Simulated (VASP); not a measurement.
# Li3TeBr (antiperovskite type (invented)) (Pm-3m) in VASP: vibrations by perturbation theory with PBEsol

Aim: the vibrations by perturbation theory of Li3TeBr (antiperovskite type (invented)) with PBEsol.

Program: VASP 6.6.1. These are calculated values, not measurements. Logs are shortened: lines on timing, memory, paths and dates and some standing lists are left out, and cuts for length are marked.

## (1) The cell of the first run

It takes space group Pm-3m (No. 221, cubic). The conventional cell has a = 5.156 Å, b = 5.156 Å, c = 5.156 Å, α = 90.00°, β = 90.00°, γ = 90.00°. Br (site symmetry m-3m) has 12 Li at 3.65 Å and 8 Te at 4.47 Å within 4.8 Å. Te (site symmetry m-3m) has 6 Li at 2.58 Å within 3.4 Å. Within 3.4 Å of Li (site symmetry 4/mmm) lie 2 Te at 2.58 Å.

## (2) Vibrations by perturbation theory, PBEsol

File INCAR:

```
SYSTEM = Li3TeBr
ALGO = Normal
EDIFF = 1E-8
ENCUT = 520
GGA = PS
IBRION = 8
ISIF = 2
ISMEAR = 0
LASPH = .True.
LCHARG = .True.
LEPSILON = .True.
LREAL = .False.
LWAVE = .False.
NELM = 80
NSW = 1
PREC = Accurate
SIGMA = 0.01
```

File KPOINTS:

```
k-points
0
Gamma
  6 6 6
  0 0 0
```

File POSCAR:

```
Li3TeBr
1.0
    5.1560385860      0.0000000000      0.0000000000
    0.0000000000      5.1560385860      0.0000000000
    0.0000000000      0.0000000000      5.1560385860
Br Te Li
1 1 3
Direct
    0.0000000000      0.0000000000      0.0000000000
    0.5000000000      0.5000000000      0.5000000000
    0.5000000000      0.5000000000      0.0000000000
    0.5000000000      0.0000000000      0.5000000000
    0.0000000000      0.5000000000      0.5000000000
```

Potentials or basis: VASP PAW PBE potentials, release 64 (Br, Te, Li_sv).

The run is started by

```
> cat potpaw_PBE.64/Br/POTCAR potpaw_PBE.64/Te/POTCAR potpaw_PBE.64/Li_sv/POTCAR > POTCAR
> mpirun -np 1 vasp_std > vasp.out
```

OUTCAR:

```text
SYSTEM = Li3TeBr
   EDIFF = 1E-8
   ENCUT = 520
   GGA = PS
   IBRION = 8
   ISIF = 2
   ISMEAR = 0
   LASPH = .True.
   LEPSILON = .True.
   LREAL = .False.
   NELM = 80
   NSW = 1
   PREC = Accurate

 ion  position               nearest neighbor table
   1  0.000  0.000  0.000-
   2  0.500  0.500  0.500-   3 2.58   4 2.58   5 2.58   3 2.58   4 2.58   5 2.58
   3  0.500  0.500  0.000-   2 2.58   2 2.58
   4  0.500  0.000  0.500-   2 2.58   2 2.58
   5  0.000  0.500  0.500-   2 2.58   2 2.58

  LATTYP: Found a simple cubic cell.
 ALAT       =     5.1560385860

  Lattice vectors:

 A1 = (   5.1560385860,   0.0000000000,   0.0000000000)
 A2 = (   0.0000000000,   5.1560385860,   0.0000000000)
 A3 = (   0.0000000000,   0.0000000000,   5.1560385860)

Analysis of symmetry for initial positions (statically):
=====================================================================
 Subroutine PRICEL returns:
 Original cell was already a primitive cell.

 Routine SETGRP: Setting up the symmetry group for a
 simple cubic supercell.

 Subroutine GETGRP returns: Found 48 space group operations
[... 9 lines left out ...]

 Routine SETGRP: Setting up the symmetry group for a
 simple cubic supercell.

 Subroutine GETGRP returns: Found 48 space group operations
[... 11 lines left out ...]
                                     Primitive cell

  volume of cell :     137.0719

  direct lattice vectors                    reciprocal lattice vectors
     5.156038586  0.000000000  0.000000000     0.193947346  0.000000000  0.000000000
     0.000000000  5.156038586  0.000000000     0.000000000  0.193947346  0.000000000
     0.000000000  0.000000000  5.156038586     0.000000000  0.000000000  0.193947346

  length of vectors
     5.156038586  5.156038586  5.156038586     0.193947346  0.193947346  0.193947346

  position of ions in fractional coordinates (direct lattice)
     0.000000000  0.000000000  0.000000000
     0.500000000  0.500000000  0.500000000
     0.500000000  0.500000000  0.000000000
     0.500000000  0.000000000  0.500000000
     0.000000000  0.500000000  0.500000000

  ion indices of the primitive-cell ions
   primitive index   ion index
                 1           1
                 2           2
                 3           3
                 4           4
                 5           5

----------------------------------------------------------------------------------------

 KPOINTS: k-points

Automatic generation of k-mesh.
 Grid dimensions read from file:
 generate k-points for:    6    6    6

 Generating k-lattice:

  Cartesian coordinates                     Fractional coordinates (reciprocal lattice)
     0.032324558  0.000000000  0.000000000     0.166666667  0.000000000  0.000000000
     0.000000000  0.032324558  0.000000000     0.000000000  0.166666667  0.000000000
[... 545 lines left out ...]
  free energy    TOTEN  =        -0.15764911 eV

  energy without entropy =       -0.15764911

------------------------ aborting loop because EDIFF is reached ----------------------------------------

 INTERNAL STRAIN TENSOR  FOR ION    3  DIRECTION 3   (eV/Angst):
 -----------------------------------------------------------------------------
    -0.00400  0.00000  0.00000
     0.00000 -0.00400  0.00000
     0.00000  0.00000 -0.00835

 MACROSCOPIC STATIC DIELECTRIC TENSOR (including local field effects in DFT)
 ------------------------------------------------------
           3.678788     0.000000     0.000000
           0.000000     3.678788    -0.000000
           0.000000     0.000000     3.678788
 ------------------------------------------------------

 PIEZOELECTRIC TENSOR (including local field effects)  for field in x, y, z        (e  Angst)
          XX          YY          ZZ          XY          YZ          ZX
  --------------------------------------------------------------------------------
  x     0.00000     0.00000     0.00000     0.00000     0.00000     0.00000
  y     0.00000     0.00000     0.00000     0.00000     0.00000     0.00000
  z     0.00000     0.00000     0.00000     0.00000     0.00000     0.00000

 PIEZOELECTRIC TENSOR (including local field effects)  for field in x, y, z        (C/m^2)
          XX          YY          ZZ          XY          YZ          ZX
  --------------------------------------------------------------------------------
  x     0.00000     0.00000     0.00000     0.00000     0.00000     0.00000
  y     0.00000     0.00000     0.00000     0.00000     0.00000     0.00000
  z     0.00000     0.00000     0.00000     0.00000     0.00000     0.00000

 BORN EFFECTIVE CHARGES (including local field effects) (in |e|, cummulative output)
 ---------------------------------------------------------------------------------
 ion    1
    1    -1.62717     0.00000    -0.00000
    2     0.00000    -1.62717     0.00000
    3     0.00000     0.00000    -1.62717
 ion    2
    1    -1.48156     0.00000    -0.00000
    2     0.00000    -1.48156    -0.00000
    3     0.00000     0.00000    -1.48156
 ion    3
    1     0.90885    -0.00000     0.00000
    2     0.00000     0.90885    -0.00000
    3    -0.00000     0.00000     1.29105
 ion    4
    1     0.90885    -0.00000    -0.00000
    2    -0.00000     1.29105     0.00000
    3     0.00000     0.00000     0.90885
 ion    5
    1     1.29105    -0.00000     0.00000
    2    -0.00000     0.90885    -0.00000
    3     0.00000     0.00000     0.90885

 INTERNAL STRAIN TENSOR FOR ION    5 for displacements in x,y,z  (eV/Angst):
          X           Y           Z          XY          YZ          ZX
  --------------------------------------------------------------------------------
  x     0.00000     0.00000     0.00000     0.00000     0.00000     0.00000
  y     0.00000     0.00000     0.00000     0.00000     0.00000     0.00000
  z     0.00000     0.00000     0.00000     0.00000     0.00000     0.00000

 SECOND DERIVATIVES (NOT SYMMETRIZED)
 ------------------------------------
               1X          1Y          1Z          2X          2Y          2Z          3X          3Y          3Z          4X          4Y          4Z          5X          5Y          5Z
  1X     0.242466    0.000000   -0.000000    0.670597   -0.000000   -0.000000   -0.521834   -0.000000    0.000000   -0.521834   -0.000000    0.000000    0.130604   -0.000000   -0.000000
  1Y    -0.000000    0.242466   -0.000000    0.000000    0.670597   -0.000000   -0.000000   -0.521834   -0.000000   -0.000000    0.130604   -0.000000    0.000000   -0.521834    0.000000
  1Z    -0.000000   -0.000000    0.242466   -0.000000   -0.000000    0.670597   -0.000000   -0.000000    0.130604    0.000000   -0.000000   -0.521834   -0.000000    0.000000   -0.521834
  2X     0.670592   -0.000000    0.000000   -6.036872   -0.000000   -0.000000   -0.211263    0.000000   -0.000000   -0.211263   -0.000000    0.000000    5.788806   -0.000000   -0.000000
  2Y    -0.000000    0.670592   -0.000000   -0.000000   -6.036872   -0.000000    0.000000   -0.211263   -0.000000   -0.000000    5.788806    0.000000    0.000000   -0.211263    0.000000
  2Z     0.000000    0.000000    0.670592    0.000000   -0.000000   -6.036872    0.000000    0.000000    5.788806    0.000000   -0.000000   -0.211263   -0.000000   -0.000000   -0.211263
  3X    -0.530317    0.000000    0.000000   -0.178291    0.000000    0.000000    0.578987    0.000000    0.000000   -0.022772    0.000000    0.000000    0.152393    0.000000    0.000000
  3Y     0.000000   -0.530317    0.000000    0.000000   -0.178291    0.000000    0.000000    0.578987    0.000000    0.000000    0.152393    0.000000    0.000000   -0.022772    0.000000
  3Z    -0.000000   -0.000000    0.134163   -0.000000    0.000000    5.967091   -0.000000   -0.000000   -6.407507   -0.000000   -0.000000    0.153127   -0.000000    0.000000    0.153127
  4X    -0.530317    0.000000    0.000000   -0.178291    0.000000    0.000000   -0.022772    0.000000    0.000000    0.578987    0.000000    0.000000    0.152393    0.000000    0.000000
  4Y     0.000000    0.134163   -0.000000    0.000000    5.967091    0.000000    0.000000    0.153127    0.000000   -0.000000   -6.407507   -0.000000   -0.000000    0.153127    0.000000
  4Z     0.000000    0.000000   -0.530317    0.000000    0.000000   -0.178291    0.000000    0.000000    0.152393    0.000000    0.000000    0.578987    0.000000    0.000000   -0.022772
  5X     0.134163    0.000000   -0.000000    5.967091    0.000000    0.000000    0.153127    0.000000    0.000000    0.153127   -0.000000    0.000000   -6.407507   -0.000000   -0.000000
  5Y     0.000000   -0.530317    0.000000    0.000000   -0.178291    0.000000    0.000000   -0.022772    0.000000    0.000000    0.152393    0.000000    0.000000    0.578987    0.000000
  5Z     0.000000    0.000000   -0.530317    0.000000    0.000000   -0.178291    0.000000    0.000000    0.152393    0.000000    0.000000   -0.022772    0.000000    0.000000    0.578987

 Eigenvectors and eigenvalues of the dynamical matrix
 ----------------------------------------------------

   1 f  =   15.297913 THz    96.119624 2PiTHz  510.283461 cm-1    63.267057 meV
             X         Y         Z           dx          dy          dz
      0.000000  0.000000  0.000000    -0.005186   -0.000121    0.000776
      2.578019  2.578019  2.578019    -0.208831   -0.004889    0.031237
      2.578019  2.578019  0.000000    -0.021723   -0.000509   -0.144482
      2.578019  0.000000  2.578019    -0.021723    0.022612    0.003249
      0.000000  2.578019  2.578019     0.965925   -0.000509    0.003249
[... 105 lines left out ...]
  15 f/i=    4.733352 THz    29.740530 2PiTHz  157.887642 cm-1    19.575564 meV
             X         Y         Z           dx          dy          dz
      0.000000  0.000000  0.000000     0.000524   -0.003088   -0.336481
      2.578019  2.578019  2.578019     0.000087   -0.000511   -0.055664
      2.578019  2.578019  0.000000    -0.001035    0.006099    0.016051
      2.578019  0.000000  2.578019    -0.001035    0.000147    0.664582
      0.000000  2.578019  2.578019    -0.000025    0.006099    0.664582

--------------------------------------------------------------------------------------------------------

 MACROSCOPIC STATIC DIELECTRIC TENSOR IONIC CONTRIBUTION
 ------------------------------------------------------
           0.789817    -0.000000     0.000000
          -0.000000     0.789817     0.000000
           0.000000     0.000000     0.789817
 ------------------------------------------------------

 ELASTIC MODULI CONTR FROM IONIC RELAXATION (kBar)
 Direction    XX          YY          ZZ          XY          YZ          ZX
 --------------------------------------------------------------------------------
 XX           0.0000      0.0000      0.0000      0.0000      0.0000      0.0000
 YY           0.0000      0.0000      0.0000      0.0000      0.0000      0.0000
 ZZ           0.0000      0.0000      0.0000      0.0000      0.0000      0.0000
 XY           0.0000      0.0000      0.0000      0.0000      0.0000      0.0000
 YZ           0.0000      0.0000      0.0000      0.0000      0.0000      0.0000
 ZX           0.0000      0.0000      0.0000      0.0000      0.0000      0.0000
 --------------------------------------------------------------------------------

 PIEZOELECTRIC TENSOR IONIC CONTR  for field in x, y, z        (C/m^2)
          XX          YY          ZZ          XY          YZ          ZX
  --------------------------------------------------------------------------------
  x     0.00000     0.00000     0.00000     0.00000     0.00000     0.00000
  y     0.00000     0.00000     0.00000     0.00000     0.00000     0.00000
  z     0.00000     0.00000     0.00000     0.00000     0.00000     0.00000
```

Run time: 21 min. Hardware: 1 thread of AMD EPYC 9R45 (Zen 5), shared host; peak memory 0.56 GiB.

What came out:

```yaml
Electronic_dielectric_tensor_diagonal: 3.68
Born_charges_mean_of_the_diagonal: Br -1.63; Te -1.48; Li +1.04 e
Highest_phonon_frequency_at_Γ_LO-TO_splitting_left_out: 510 cm⁻¹
Most_unstable_mode: 158i cm⁻¹
```

Phonon frequencies in cm⁻¹ (negative: imaginary):
| q point | frequencies |
| --- | --- |
| (0.000, 0.000, 0.000) | -158 -158 -158 -153 -153 -153 -2 -2 -2 60 60 60 510 510 510 |

Electronic dielectric tensor:
```
3.68 0.00 0.00
0.00 3.68 0.00
0.00 0.00 3.68
```

Born effective charge tensors (e):
atom 1, Br
```
-1.63  0.00  0.00
 0.00 -1.63  0.00
 0.00  0.00 -1.63
```
atom 2, Te
```
-1.48  0.00  0.00
 0.00 -1.48  0.00
 0.00  0.00 -1.48
```
atom 3, Li
```
0.91 0.00 0.00
0.00 0.91 0.00
0.00 0.00 1.29
```
atom 4, Li
```
0.91 0.00 0.00
0.00 1.29 0.00
0.00 0.00 0.91
```
atom 5, Li
```
1.29 0.00 0.00
0.00 0.91 0.00
0.00 0.00 0.91
```

Caveat: some modes are imaginary; spin-orbit coupling is left out, which moves the levels of the heavy elements.
